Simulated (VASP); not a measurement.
All values below come from PBEsol GGA, VASP's PBE PAW potentials (set 64) (plane waves; VASP 6.6.1).

A VASP calculation is set up with these files.

### POSCAR
```
MoS2
1
    3.1244220823    -0.0000000000    -0.0000000000
   -1.5622110411     2.7058284538     0.0000000000
    0.0000000000    -0.0000000000     2.2346124765
Mo S
1 2
Direct
  0.0000000000   0.0000000000   0.0000000000
  0.3333330000   0.6666670000   0.2320885368
  0.3333330000   0.6666670000   0.7679114632
```

File KPOINTS:
```
Automatic mesh
0
Gamma
7 7 9
0 0 0
```

### INCAR
```
# general
SYSTEM  = MoS2
PREC    = Accurate
ENCUT   = 400   # plane-wave cut-off (eV)
LREAL   = .False.   # projection in real space or not
LASPH   = .True.   # aspherical one-centre terms

# electronic loop
EDIFF   = 1E-6   # SCF stop (eV)
NELM    = 100
ALGO    = Normal
LMAXMIX = 4

# smearing
ISMEAR  = 0   # Gaussian
SIGMA   = 0.05   # width (eV)

# functional
GGA     = PS

# ions
IBRION  = 2
NSW     = 60   # most ionic steps
ISIF    = 3   # ions, shape and volume
EDIFFG  = -0.02

# output
LWAVE   = .False.
LCHARG  = .False.
```

POTCAR, in this order: Mo_sv S (PBE.64 set). Program: vasp_std.

What VASP printed:

### OSZICAR
```
       N       E                     dE             d eps       ncg     rms          rms(c)
DAV:   1     0.319239763572E+03    0.31924E+03   -0.13558E+04  1376   0.132E+03
DAV:   2     0.935618546742E+02   -0.22568E+03   -0.22241E+03  1767   0.398E+02
DAV:   3     0.865218883905E+02   -0.70400E+01   -0.69914E+01  1619   0.731E+01
DAV:   4     0.864413146654E+02   -0.80574E-01   -0.80334E-01  1652   0.759E+00
DAV:   5     0.864405094127E+02   -0.80525E-03   -0.80503E-03  1575   0.717E-01    0.235E+02
DAV:   6     0.101694866927E+03    0.15254E+02   -0.81520E+01  1565   0.785E+01    0.731E+01
DAV:   7     0.102666293135E+03    0.97143E+00   -0.13038E+01  1520   0.336E+01    0.508E+01
DAV:   8     0.102860763814E+03    0.19447E+00   -0.46002E-01  1695   0.639E+00    0.160E+01
DAV:   9     0.102897686357E+03    0.36923E-01   -0.11676E-01  1519   0.351E+00    0.263E+00
DAV:  10     0.102900437578E+03    0.27512E-02   -0.14328E-02  1589   0.969E-01    0.997E-01
DAV:  11     0.102900444825E+03    0.72467E-05   -0.17743E-03  1525   0.329E-01    0.382E-01
DAV:  12     0.102900498273E+03    0.53448E-04   -0.23365E-04  1511   0.123E-01    0.706E-02
DAV:  13     0.102900496935E+03   -0.13375E-05   -0.22107E-05  1658   0.349E-02    0.246E-02
DAV:  14     0.102900497323E+03    0.38763E-06   -0.16792E-06  1051   0.967E-03
   1 F= 0.10290050E+03 E0= 0.10290134E+03  d E =0.102900E+03
       N       E                     dE             d eps       ncg     rms          rms(c)
DAV:   1     0.799665177002E+03    0.69676E+03   -0.91798E+03  1937   0.493E+02    0.666E+01
DAV:   2     0.689214887638E+03   -0.11045E+03   -0.22505E+03  2429   0.225E+02    0.549E+01
DAV:   3     0.729103262633E+03    0.39888E+02   -0.28379E+02  2079   0.962E+01    0.391E+01
DAV:   4     0.842545549513E+03    0.11344E+03   -0.16228E+02  2036   0.281E+01    0.295E+01
DAV:   5     0.866314539286E+03    0.23769E+02   -0.31390E+01  1871   0.170E+01    0.249E+01
DAV:   6     0.940163711497E+03    0.73849E+02   -0.85021E+01  1407   0.324E+01    0.128E+01
DAV:   7     0.939836266899E+03   -0.32744E+00   -0.26299E+00  1779   0.664E+00    0.119E+01
DAV:   8     0.948761735365E+03    0.89255E+01   -0.77432E+00  1419   0.113E+01    0.103E+01
DAV:   9     0.950785146148E+03    0.20234E+01   -0.76578E-01  1655   0.395E+00    0.676E+00
DAV:  10     0.950935642746E+03    0.15050E+00   -0.37108E-02  1838   0.825E-01    0.579E+00
DAV:  11     0.952713556591E+03    0.17779E+01   -0.67253E+00  1447   0.614E+00    0.633E+00
DAV:  12     0.952548185843E+03   -0.16537E+00   -0.64997E-01  1475   0.233E+00    0.792E+00
DAV:  13     0.952896994817E+03    0.34881E+00   -0.15973E+01  1476   0.623E+00    0.302E+00
DAV:  14     0.953117322855E+03    0.22033E+00   -0.43003E-01  1425   0.203E+00    0.207E+00
DAV:  15     0.953092366840E+03   -0.24956E-01   -0.11993E+00  1382   0.234E+00    0.183E+00
DAV:  16     0.953105486379E+03    0.13120E-01   -0.87516E-01  1422   0.174E+00    0.817E-01
DAV:  17     0.953119864130E+03    0.14378E-01   -0.63337E-02  1376   0.658E-01    0.405E-01
DAV:  18     0.953119082117E+03   -0.78201E-03   -0.17695E-03  1616   0.194E-01    0.286E-01
DAV:  19     0.953119968601E+03    0.88648E-03   -0.25341E-03  1547   0.982E-02    0.117E-01
DAV:  20     0.953119997011E+03    0.28410E-04   -0.21071E-03  1448   0.974E-02    0.596E-02
DAV:  21     0.953119990185E+03   -0.68261E-05   -0.59536E-05  1502   0.261E-02    0.505E-02
DAV:  22     0.953120022644E+03    0.32459E-04   -0.93523E-05  1232   0.159E-02    0.192E-02
DAV:  23     0.953120025370E+03    0.27263E-05   -0.15812E-05  1133   0.847E-03    0.773E-03
DAV:  24     0.953120025596E+03    0.22542E-06   -0.12615E-06   843   0.414E-03
   2 F= 0.95312003E+03 E0= 0.95312180E+03  d E =0.850220E+03
       N       E                     dE             d eps       ncg     rms          rms(c)
DAV:   1     0.311268050865E+03   -0.64185E+03   -0.38294E+03  2506   0.239E+02    0.136E+02
DAV:   2     0.287799167859E+03   -0.23469E+02   -0.67278E+02  1877   0.841E+01    0.105E+02
DAV:   3     0.282666832061E+03   -0.51323E+01   -0.58980E+01  1636   0.343E+01    0.313E+01
DAV:   4     0.282751247207E+03    0.84415E-01   -0.14854E+00  1672   0.538E+00    0.345E+01
DAV:   5     0.282797092806E+03    0.45846E-01   -0.28962E-01  1671   0.182E+00    0.110E+01
DAV:   6     0.282660508132E+03   -0.13658E+00   -0.13376E+00  1778   0.246E+00    0.158E+01
DAV:   7     0.282738790111E+03    0.78282E-01   -0.39472E-01  1701   0.108E+00    0.940E+00
DAV:   8     0.282726954156E+03   -0.11836E-01   -0.22348E-01  1813   0.859E-01    0.141E+00
DAV:   9     0.282720614372E+03   -0.63398E-02   -0.12969E-02  1512   0.405E-01    0.537E+00
DAV:  10     0.282740627934E+03    0.20014E-01   -0.57767E-02  1723   0.444E-01    0.342E-01
DAV:  11     0.282738950122E+03   -0.16778E-02   -0.53975E-03  1654   0.185E-01    0.133E+00
DAV:  12     0.282738187215E+03   -0.76291E-03   -0.41763E-04  1432   0.766E-02    0.184E-01
DAV:  13     0.282738141399E+03   -0.45816E-04   -0.13754E-04  1648   0.341E-02    0.347E-01
DAV:  14     0.282738114010E+03   -0.27389E-04   -0.13878E-04  1612   0.280E-02    0.419E-01
DAV:  15     0.282738087041E+03   -0.26969E-04   -0.14803E-04  1625   0.255E-02    0.247E-01
DAV:  16     0.282738098128E+03    0.11087E-04   -0.27387E-05  1587   0.156E-02    0.168E-02
DAV:  17     0.282738097333E+03   -0.79462E-06   -0.37179E-06  1311   0.426E-03
   3 F= 0.28273810E+03 E0= 0.28274306E+03  d E =0.179838E+03
       N       E                     dE             d eps       ncg     rms          rms(c)
DAV:   1    -0.625424073472E+03   -0.90816E+03   -0.67479E+04  1436   0.525E+03    0.187E+03
DAV:   2     0.108755157075E+04    0.17130E+04   -0.18878E+04  2318   0.142E+03    0.123E+03
DAV:   3     0.365521590861E+02   -0.10510E+04   -0.61971E+04  2135   0.116E+03    0.331E+03
DAV:   4     0.376146421421E+03    0.33959E+03   -0.19967E+03  1838   0.605E+02    0.327E+03
DAV:   5     0.279509028333E+04    0.24189E+04   -0.29753E+04  2005   0.162E+03    0.182E+03
DAV:   6     0.244943737714E+04   -0.34565E+03   -0.28813E+03  1819   0.614E+02    0.995E+02
DAV:   7     0.227364907732E+04   -0.17579E+03   -0.31458E+02  1778   0.184E+02    0.107E+03
DAV:   8     0.149833496983E+04   -0.77531E+03   -0.87813E+02  1780   0.257E+02    0.140E+03
DAV:   9     0.178832042426E+04    0.28999E+03   -0.27511E+02  1794   0.119E+02    0.136E+03
DAV:  10     0.183492524137E+04    0.46605E+02   -0.33586E+01  2169   0.348E+01    0.127E+03
DAV:  11     0.199163786327E+04    0.15671E+03   -0.17684E+04  1886   0.604E+02    0.795E+02
DAV:  12     0.162027411058E+04   -0.37136E+03   -0.82067E+02  1758   0.240E+02    0.827E+02
DAV:  13     0.122420116828E+04   -0.39607E+03   -0.14448E+02  1900   0.130E+02    0.117E+03
DAV:  14     0.121114263411E+04   -0.13059E+02   -0.65929E+00  1652   0.179E+01    0.116E+03
DAV:  15     0.195764675548E+04    0.74650E+03   -0.97047E+02  1643   0.330E+02    0.622E+02
DAV:  16     0.242037119046E+04    0.46272E+03   -0.59323E+02  1582   0.181E+02    0.905E+02
DAV:  17     0.156543629581E+04   -0.85493E+03   -0.25117E+03  1837   0.246E+02    0.873E+02
DAV:  18     0.204247063176E+04    0.47703E+03   -0.34714E+02  1513   0.162E+02    0.650E+02
DAV:  19     0.216350156675E+04    0.12103E+03   -0.24462E+01  1534   0.459E+01    0.608E+02
DAV:  20     0.204919834082E+04   -0.11430E+03   -0.17240E+01  1543   0.394E+01    0.672E+02
DAV:  21     0.156149160006E+04   -0.48771E+03   -0.47100E+03  1621   0.996E+00    0.691E+02
DAV:  22     0.245131562975E+04    0.88982E+03   -0.93544E+02  1507   0.192E+02    0.381E+02
DAV:  23    -0.223178614657E+04   -0.46831E+04   -0.47077E+04  1531   0.417E+01    0.364E+02
```

### OUTCAR
```
------------------------ aborting loop because EDIFF is reached ----------------------------------------
  FORCE on cell =-STRESS in cart. coord.  units (eV):
  Direction    XX          YY          ZZ          XY          YZ          ZX
  --------------------------------------------------------------------------------------
  Total     -143.8524579   -143.8523814   -329.0342822     -0.0000000      0.0000000      0.0000000
  in kB    -1314.7510521  -1314.7503526  -3007.2351551     -0.0000000      0.0000000      0.0000000
  external PRESSURE =   -1878.9121866 kB  Pullay stress =       0.0000000 kB
  volume of cell :      175.30
      direct lattice vectors                 reciprocal lattice vectors
     4.560810434  0.000000000 -0.000000000     0.219259277  0.126589436  0.000000000
    -2.280405217  3.949776647 -0.000000000    -0.000000000  0.253178873 -0.000000000
    -0.000000000  0.000000000  9.731275835     0.000000000  0.000000000  0.102761448
 POSITION                                       TOTAL-FORCE (eV/Angst)
 -----------------------------------------------------------------------------------
     -0.00000      0.00000      9.73128        -0.000000     -0.000000      0.000000
     -0.00000      2.63319      5.52068        -0.000000      0.000000    154.102410
     -0.00000      2.63319      4.21060         0.000000      0.000000   -154.102410
 -----------------------------------------------------------------------------------
    total drift:                                0.003237     -0.001870      0.000000
  FREE ENERGIE OF THE ION-ELECTRON SYSTEM (eV)
  ---------------------------------------------------
  free  energy   TOTEN  =       282.7380973330 eV

  energy  without entropy=      282.7480187071  energy(sigma->0) =      282.74305802
```
(Selected blocks of OUTCAR.)

File CONTCAR:
```
MoS2
   1.00000000000000
     4.5608104344023044    0.0000000000265426   -0.0000000000000000
    -2.2804052171051792    3.9497766473348523   -0.0000000000000000
    -0.0000000000000000    0.0000000000000000    9.7312758347746104
  Mo              S
     1     2
Direct
     0.0000000000000000    0.0000000000000000    0.9999999999999998
     0.3333330000000032    0.6666669999999968    0.5673128594859767
     0.3333330000000032    0.6666669999999968    0.4326871405140242
```

### stdout
```
...
 WARNING: Sub-Space-Matrix is not hermitian in DAV            1
   294.272419698300
 WARNING: Sub-Space-Matrix is not hermitian in DAV            2
  -1.20732532478981
 WARNING: Sub-Space-Matrix is not hermitian in DAV            3
  0.405302012335502
 WARNING: Sub-Space-Matrix is not hermitian in DAV            4
  0.224846540606774
 WARNING: Sub-Space-Matrix is not hermitian in DAV            9
   1401.33466418577
 WARNING: Sub-Space-Matrix is not hermitian in DAV           10
   156.597745151582
 WARNING: Sub-Space-Matrix is not hermitian in DAV           11
   20.7115381938026
 WARNING: Sub-Space-Matrix is not hermitian in DAV           12
   43.2477688740124
 WARNING: Sub-Space-Matrix is not hermitian in DAV           13
 -0.272823643650674
 WARNING: Sub-Space-Matrix is not hermitian in DAV           14
   2.27166925582507
 WARNING: Sub-Space-Matrix is not hermitian in DAV           15
 -7.033632479951427E-002
 WARNING: Sub-Space-Matrix is not hermitian in DAV           16
  0.336381449698486

 -----------------------------------------------------------------------------
|                                                                             |
|     EEEEEEE  RRRRRR   RRRRRR   OOOOOOO  RRRRRR      ###     ###     ###     |
|     E        R     R  R     R  O     O  R     R     ###     ###     ###     |
|     E        R     R  R     R  O     O  R     R     ###     ###     ###     |
|     EEEEE    RRRRRR   RRRRRR   O     O  RRRRRR       #       #       #      |
|     E        R   R    R   R    O     O  R   R                               |
|     E        R    R   R    R   O     O  R    R      ###     ###     ###     |
|     EEEEEEE  R     R  R     R  OOOOOOO  R     R     ###     ###     ###     |
|                                                                             |
|     EDDAV: Call to ZHEGV failed. Returncode = 9 2 16                        |
|                                                                             |
|       ---->  I REFUSE TO CONTINUE WITH THIS SICK JOB ... BYE!!! <----       |
|                                                                             |
 -----------------------------------------------------------------------------
```

VASP stops with an error: EDDAV: Call to ZHEGV failed. Returncode = 9 2 16 ----> I REFUSE TO CONTINUE WITH THIS SICK JOB ... BYE!!! <----

The run did not end as a converged relaxation. Energy and stress use the plane-wave basis of the starting cell, which is far too small for the much larger cells of the later steps.

The structure comes from a computed database's MoS2 entry (P-6m2); how it stands against other phases isn't given here. This run was meant to relax it further. Symmetry was kept, so distortions that lower it aren't found. The start is the result of an earlier pass, in which the cell had collapsed: c is 2.23 Å against 17.33 Å in the database entry, and S atoms lie only 1.04 Å apart. From this unphysical start the forces are huge and the cell jumps wildly between steps until the run breaks down. The energies, stresses and cells printed here are not properties of real MoS2.
